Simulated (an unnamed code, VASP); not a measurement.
# Cross-check of Os2Pt (Os-Pt-Os stack, (111) layers) between VASP and the unnamed code

One calculation is typed for both programs; each brings its own data sets. How far apart do they land? The cell is taken from a series of runs on this material, whose earlier steps may have relaxed, scaled, displaced or heated it; both programs get it as it stands.

Calculated with the unnamed code; plane waves, with VASP 6.6.1 beside it; PBE.

### 1. The structure

The cell holds 3 atoms: 2 Os and 1 Pt. Cell: a = 2.682 Å, b = 2.682 Å, c = 32.853 Å, α = 90.0°, β = 90.0°, γ = 120.0°. It derives from Os2Pt. Vacuum lies along c.

### 2. The unnamed code: zone-centre phonons, PBE

The unnamed code runs on its PAW soft_1 files.

Second derivatives magnify differences that forces hide, and they need a tight electronic threshold.

input.yaml reads:

```yaml
crystal:
  lattice:
    - [2.6817863275, 0.0, 0.0]
    - [-1.3408931637, 2.3224950871, 0.0]
    - [0.0, 0.0, 32.8528545601]
  atoms:
    - { symbol: Os, position: [0.0, 0.0, 0.1674578455] }
    - { symbol: Pt, position: [0.3333333333, 0.6666666667, 0.2363026015] }
    - { symbol: Os, position: [0.6666666667, 0.3333333333, 0.3051473575] }
  periodic: [true, true, false]
kpoints:
  mp_grid: { grid: [18, 18, 1] }
hamiltonian:
  xc: pbe
  pseudopotentials: { kind: paw, paw: { folder: soft_1 } }
scf:
  occupations: { method: fermi_dirac, width: 0.1 }
output:
  eigenvalues: true
phonons:
  method: dfpt
  qpoints:
    - [0, 0, 0]
    - [0.166666667, 0.0, 0.0]
    - [0.333333333, 0.0, 0.0]
    - [0.5, 0.0, 0.0]
```

Command:

```sh
$ dft run input.yaml --threads 4 --pin off --max-ram 12288MiB --backend cpu --events-out ev --progress --plain --runs-dir out
```

Numbers of over 12 decimals in the logs are rounded to 6 here.

The program printed:

```text
Warning: crystal.symmetry: narrowed to the stabiliser of the run's FFT grids — unitary ops 12 → 6. A phonons.method: dfpt run fills in the rows of the dynamical matrix that it does not solve by its symmetry operations, which is exact only for operations that map its FFT grids onto themselves: filled in by any other, the frequencies could depend on the order in which like atoms are typed, or, by more than the grids' own error, on where the crystal sits among the grids' points. Excluded: 6 operations. The run can therefore solve more perturbations, solve them on more k-points, or both, and cost more. [rest of the remark cut]
The run solves and reports these wavevectors of phonons.qpoints, in the list's order, at another value: [0.166666667, 0.0, 0.0] as [0.166667, 0.0, 0.0], [0.333333333, 0.0, 0.0] as [0.333333, 0.0, 0.0].
Engine: dft, aarch64-unknown-linux-gnu
Pseudopotentials: kind: paw
Pseudopotential: Os, paw, valence charge 16, recommended cutoff 420 eV (normal), soft_1/Os.paw
Pseudopotential: Pt, paw, valence charge 18, recommended cutoff 420 eV (normal), soft_1/Pt.paw
Functional definition: PBE
  parameter kappa = 0.804
  parameter beta = 0.066725
  exchange = pbe_x(kappa = kappa, mu = beta*pi^2/3)
  correlation = pbe_c(beta = beta)
Crystal: 3 atoms, lattice volume = 204.622 Å³
Basis set: ecut = 420 eV, 4087 PW (Γ), exchange–correlation on 36×36×450 points (8 copies of the dense FFT grid, shifted against one another)
Bands: 30, of which v1, the nominal top of the filled ones, is band 25 counted from 1 (24 counted from 0)
Symmetry: 12 space group operations
k-points: 37 of 324 (irreducible under 6 space group operations, time reversal used)
Non-local potential: Os, projectors of the file, l = 0: 3, l = 1: 2, l = 2: 2, l = 3: 1
Non-local potential: Pt, projectors of the file, l = 0: 3, l = 1: 2, l = 2: 2, l = 3: 1
PAW form: soft (Blöchl's): semilocal exchange-correlation on the pseudo side does not see the compensation charge
PAW one-centre angular grid: Os, 590 points (default); XC on 64 Gauss nodes
PAW one-centre angular grid: Pt, 590 points (default); XC on 64 Gauss nodes
Initial density: superposition of atomic densities (neutral atoms: chi_scale 0, normalization atom)
Initial wavefunctions: pseudopotential atomic-orbital guess
Functional: x = pbe(κ = 0.804, μ = 0.219515), c = pbe(β = 0.066725)
SCF iter   1: F=—  HF=-35296.218736 eV  |F-HF|=—  |Δ(HF+E_count)|=         —  Δρ=7.00e-2  dr2=3.01e1  ethr=3.10e-3  ⟨swp⟩=14.2  Hψ=8655  notcnv=0
preconditioner: auto → LDOS  [metal: Δε(μ)=0.068 eV  Ē_g=5.817 eV  σ=0.100 eV  W_gap=0.17  n_scr=22 (ndim 8)  ℏωp=13.2 eV  f_vac=0.729  D(μ)=2.73/eV (n_scr^D=16)  β→1.0]
SCF iter   2: F=—  HF=-35294.702658 eV  |F-HF|=—  |Δ(HF+E_count)|=    1.52e0  Δρ=4.02e-2  dr2=3.94e0  ethr=3.10e-3  ⟨swp⟩=4.3  Hψ=3732  notcnv=0
SCF iter   3: F=—  HF=-35293.833683 eV  |F-HF|=—  |Δ(HF+E_count)|=   8.69e-1  Δρ=9.77e-3  dr2=9.21e-1  ethr=3.10e-3  ⟨swp⟩=4.0  Hψ=3413  notcnv=0
SCF iter   4: F=—  HF=-35293.677617 eV  |F-HF|=—  |Δ(HF+E_count)|=   1.56e-1  Δρ=2.16e-3  dr2=1.48e-2  ethr=1.84e-3  ⟨swp⟩=3.3  Hψ=2513  notcnv=0
SCF iter   5: F=—  HF=-35293.682084 eV  |F-HF|=—  |Δ(HF+E_count)|=   4.47e-3  Δρ=1.02e-3  dr2=1.32e-3  ethr=2.96e-5  ⟨swp⟩=3.6  Hψ=2932  notcnv=0
SCF iter   6: F=—  HF=-35293.682102 eV  |F-HF|=—  |Δ(HF+E_count)|=   1.78e-5  Δρ=2.91e-4  dr2=2.01e-4  ethr=2.63e-6  ⟨swp⟩=3.6  Hψ=2704  notcnv=0
SCF iter   7: F=—  HF=-35293.682145 eV  |F-HF|=—  |Δ(HF+E_count)|=   4.33e-5  Δρ=6.19e-5  dr2=8.37e-6  ethr=4.03e-7  ⟨swp⟩=2.7  Hψ=2177  notcnv=0
SCF iter   8: F=—  HF=-35293.682152 eV  |F-HF|=—  |Δ(HF+E_count)|=   6.94e-6  Δρ=1.87e-5  dr2=3.31e-7  ethr=1.67e-8  ⟨swp⟩=4.2  Hψ=2859  notcnv=0
SCF iter   9: F=—  HF=-35293.682129 eV  |F-HF|=—  |Δ(HF+E_count)|=   2.28e-5  Δρ=6.70e-6  dr2=5.24e-8  ethr=6.63e-10  ⟨swp⟩=3.8  Hψ=2900  notcnv=0
SCF iter  10: F=—  HF=-35293.682129 eV  |F-HF|=—  |Δ(HF+E_count)|=   5.45e-9  Δρ=1.02e-6  dr2=1.24e-9  ethr=1.05e-10  ⟨swp⟩=4.0  Hψ=2822  notcnv=0
SCF iter  11: F=—  HF=-35293.682129 eV  |F-HF|=—  |Δ(HF+E_count)|=   7.27e-9  Δρ=2.79e-7  dr2=1.12e-10  ethr=2.49e-12  ⟨swp⟩=5.3  Hψ=3529  notcnv=0
SCF iter  12: F=-35293.682129 eV  HF=-35293.682129 eV  |F-HF|=1.38e-10  |Δ(HF+E_count)|=  2.91e-11  Δρ=3.83e-8  dr2=3.02e-12  ethr=1.00e-12  ⟨swp⟩=14.6  Hψ=10698  notcnv=0
SCF 1 converged in 12 iterations: F = -35293.682129 eV  dr2 = 3.02e-12
  greatest PAW one-centre occupation: 1.000 electrons in one spin orbital (limit 2), on the Pt atom at site 1 (counted from 0), in its partial waves of l = 0
NSCF: frozen V_eff on 37 k-points
WARN: eigensolver did not converge (k=33): 1 band(s) unlocked after 2 eigensolves, warm-restarted (20 sweeps on the last) at ethr=2.35e-12 eV (storage-precision floor; scheduled 1.00e-12 eV) (lowest unlocked band 29, counted from 0; max residual 1.98e-5 eV among the unlocked bands, 1.98e-5 eV over every band; other slots of this pass that fall short are told together in one closing line; warning suppressed until the next SCF loop or pass starts)
WARN: eigensolver did not converge in 2 slots of this pass, the one above among them; of largest residual over every band (k=34): 1 band(s) unlocked (lowest unlocked band 29, counted from 0; max residual 8.37e-4 eV among the unlocked bands, 8.37e-4 eV over every band); of lowest unlocked band (k=33): band 29
NSCF: frozen V_eff on 91 k-points
DFPT response loops at q = (0, 0, 0) (fractional): preconditioner auto → none (partly filled bands, converged f_vac=0.732); β = 0.50; Broyden in place of MSR1
NSCF: frozen V_eff on 648 k-points
DFPT response loops at q = (0.166667, 0, 0) (fractional): mixed as the last ones told, above
NSCF: frozen V_eff on 648 k-points
DFPT response loops at q = (0.333333, 0, 0) (fractional): mixed as the last ones told, above
NSCF: frozen V_eff on 328 k-points
DFPT response loops at q = (0.5, 0, 0) (fractional): mixed as the last ones told, above
SCF converged after 12 iterations
Free energy (F): -35293.682129 eV
Harris-Foulkes:  -35293.682129 eV  (|F-HF|=1.38e-10)
Internal energy: -35293.586920 eV  (E = F + TS)
E sigma→0 (E₀):  -35293.634525 eV
Entropy (-TS):   -0.095210 eV (-31.737 meV/atom)
Fermi energy:    -5.513107 eV
--- Per-component energies (eV) ---
  E_band       = -1787.418832
  E_kinetic    = 1575.220373
  E_local      = -223821.320818  (includes V_loc(G=0)·N_el)
  E_nonlocal   = 597.913186
  E_hartree    = 110718.687819
  E_xc         = -696.806474
  E_vxc        = -759.449099  (∫ρ·V_xc dr)
  E_paw        = -27578.266706  (= ΣΔE_a)
  E_vpaw       = -817.159766  (= ΣTr[D̂ρ^β])
  E_aug_tail   = 0.001984  (compensation charges beyond the density's cutoff)
  E_ewald      = 103910.983716
  E_smearing   = -0.095210  (= −TS)
  E_closure    = -0.000000  (closes the sum)
  Σ components = -35293.682129   (vs F -35293.682129, Δ=0.00e0)
--- Band table (eV; the first three rows and the last of 37) ---
  k-point 0: bands = [... 21 lower, -7.7361, -7.7361, -6.8998, -6.8998, -6.7319, -5.5312, -4.7349, -4.7349, ... 1 higher]
  k-point 1: bands = [... 21 lower, -7.8265, -7.6220, -6.9632, -6.8683, -6.8187, -5.9133, -4.7542, -4.6053, ... 1 higher]
  k-point 2: bands = [... 21 lower, -8.0359, -7.2846, -7.2268, -6.8238, -6.7269, -6.5389, -4.8160, -4.3197, ... 1 higher]
  k-point 36: bands = [... 21 lower, -8.0675, -7.1028, -7.1028, -5.6088, -5.0853, -5.0853, 0.2464, 0.9296, ... 1 higher]
--- Phonons (Γ-DFPT): 6 representative perturbations + reference (Σ response iterations 30) ---
  ASR residual: 1.182e-3 → 0.000e0 eV/Å²; symmetrization residual: 5.611e-5 eV/Å²
  The last average, over the group as it would stand without the narrowing to the FFT grids, took up to 6.818e-6 eV/Å² of the zone centre's force constants
  ASR residual per site (eV/Å²): 1.18e-3 4.49e-4 1.17e-3
  Γ frequencies (cm⁻¹): 0.00 0.00 0.00 60.61 60.61 100.97 100.97 115.51 174.61
  non-analytic LO–TO correction: not included (Born effective charges unavailable; polar crystals: no LO–TO splitting at Γ)
--- Phonons (arbitrary-q DFPT): 4 explicit q-points ---
  q = [0, 0, 0] (of the zone-centre solve; hermiticity 7.76e-6, symmetrization 2.50e-11, taken by the last average 4.72e-7): -0.00 -0.00 0.00 60.61 60.61 100.97 100.97 115.51 174.61
  q = [0.166667, 0, 0] (6 solved perturbations in 1485 linear systems a pass and spin channel, the states on 324 of 324 k-point pairs; hermiticity 5.40e-6, symmetrization 1.08e-9, taken by the last average 8.46e-7): 44.44 62.92 83.70 98.99 115.95 120.64 125.14 149.79 166.31
  q = [0.333333, 0, 0] (6 solved perturbations in 1485 linear systems a pass and spin channel, the states on 324 of 324 k-point pairs; hermiticity 3.24e-6, symmetrization 4.09e-10, taken by the last average 1.41e-6): 87.46 92.12 93.49 110.29 126.33 132.43 153.00 171.06 208.22
  q = [0.5, 0, 0] (6 solved perturbations in 765 linear systems a pass and spin channel, the states on 164 of 324 k-point pairs; hermiticity 2.97e-6, symmetrization 4.36e-10, taken by the last average 1.32e-6): 79.70 86.34 91.09 116.22 125.75 135.11 144.69 158.28 244.11
  sum rule: each row above includes the acoustic sum rule's correction from the zone centre's row sums; it moved no ω² by more than (1.30 cm⁻¹)²
```

Wall time 15 min (4 threads of Arm Neoverse V1, shared host); peak memory 3.7 GiB.

In the SCF lines HF is the Harris–Foulkes energy and dr2 the Hartree energy of the density residual, in eV; the loop may stop once dr2 is under the threshold and the program's other checks hold. Hψ counts applications of the Hamiltonian.

(Part 1 of 2 ends here.)

[Lines on the potential files, build, host, timing and source positions are cut from VASP's logs without a mark.]

[Logs are printed without paths, hosts, clocks, repeated set-up lines and the standing remarks that a program may print on its own settings, such as how far it seeks lower states.]

[Hosts, paths, dates, database ids (printed as entryN), source tags and the programs' standing remarks are cut or masked in the printed files.]

[VASP runs that did not converge can be left out without a line of their own.]
